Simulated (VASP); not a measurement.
Output of a VASP run:

OSZICAR:
```
       N       E                     dE             d eps       ncg     rms          rms(c)
DAV:   1     0.956836052393E+02    0.95684E+02   -0.76332E+03   942   0.999E+02
DAV:   2    -0.131987535404E+01   -0.97003E+02   -0.92808E+02  1070   0.257E+02
DAV:   3    -0.510228720591E+01   -0.37824E+01   -0.37674E+01  1045   0.520E+01
DAV:   4    -0.512058733118E+01   -0.18300E-01   -0.18298E-01  1010   0.372E+00
DAV:   5    -0.512069036779E+01   -0.10304E-03   -0.10304E-03  1070   0.261E-01    0.770E+00
DAV:   6    -0.482409442841E+01    0.29660E+00   -0.63448E-01  1199   0.125E+01    0.600E+00
DAV:   7    -0.481226819315E+01    0.11826E-01   -0.13160E-01   955   0.302E+00    0.271E+00
DAV:   8    -0.480991685749E+01    0.23513E-02   -0.17232E-02   965   0.190E+00    0.214E-01
DAV:   9    -0.480960139571E+01    0.31546E-03   -0.22456E-03  1050   0.762E-01    0.685E-02
DAV:  10    -0.480959036247E+01    0.11033E-04   -0.16607E-04   950   0.168E-01    0.304E-02
DAV:  11    -0.480959707383E+01   -0.67114E-05   -0.45264E-05   980   0.861E-02    0.208E-02
DAV:  12    -0.480959562714E+01    0.14467E-05   -0.79350E-06   970   0.408E-02    0.623E-03
DAV:  13    -0.480959566856E+01   -0.41414E-07   -0.71526E-07   465   0.642E-03
   1 F= -.48095957E+01 E0= -.48096902E+01  d E =-.480960E+01
```

OUTCAR:
```
------------------------ aborting loop because EDIFF is reached ----------------------------------------
  FORCE on cell =-STRESS in cart. coord.  units (eV):
  Direction    XX          YY          ZZ          XY          YZ          ZX
  --------------------------------------------------------------------------------------
  Total        0.0029507      0.0029507      0.0029507     -0.0000000     -0.0000000     -0.0000000
  in kB        0.0815598      0.0815598      0.0815598     -0.0000000     -0.0000000     -0.0000000
  external PRESSURE =       0.0815598 kB  Pullay stress =       0.0000000 kB
  volume of cell :       57.96
      direct lattice vectors                 reciprocal lattice vectors
     0.000000000  3.071695394  3.071695394    -0.162776557  0.162776557  0.162776557
     3.071695394  0.000000000  3.071695394     0.162776557 -0.162776557  0.162776557
     3.071695394  3.071695394  0.000000000     0.162776557  0.162776557 -0.162776557
  FREE ENERGIE OF THE ION-ELECTRON SYSTEM (eV)
  ---------------------------------------------------
  free  energy   TOTEN  =        -4.8095956686 eV

  energy  without entropy=       -4.8098791521  energy(sigma->0) =       -4.80969016

 reached required accuracy - stopping structural energy minimisation
```
(Selected blocks of OUTCAR.)

POSCAR:
```
HgSe
1
   -0.0000000000     3.0716953938     3.0716953938
    3.0716953938    -0.0000000000     3.0716953938
    3.0716953938     3.0716953938     0.0000000000
Hg Se
1 1
Direct
  0.0000000000   0.0000000000   0.0000000000
  0.2500000000   0.2500000000   0.2500000000
```

Q: Write an INCAR and KPOINTS that could have produced this output.

A: One answer among several that fit: the input of the run itself, PBEsol GGA, plane waves, VASP's PBE PAW potentials (set 64).

**INCAR**
```
SYSTEM = HgSe
PREC = Accurate
ENCUT = 400
EDIFF = 1E-6
NELM = 100
ALGO = Normal
LREAL = .FALSE.
LASPH = .TRUE.
ISMEAR = 1
SIGMA = 0.1
GGA = PS
LMAXMIX = 6
LWAVE = .FALSE.
LCHARG = .FALSE.
IBRION = 2
ISIF = 3
NSW = 60
EDIFFG = -0.01
```

File KPOINTS:
```
Automatic mesh
0
Gamma
9 9 9
0 0 0
```

POTCAR, in this order: Hg Se (PBE.64 set). Program: vasp_std.

The compound is HgSe in the zinc blende structure. It was relaxed first. The start is the result of an earlier pass.
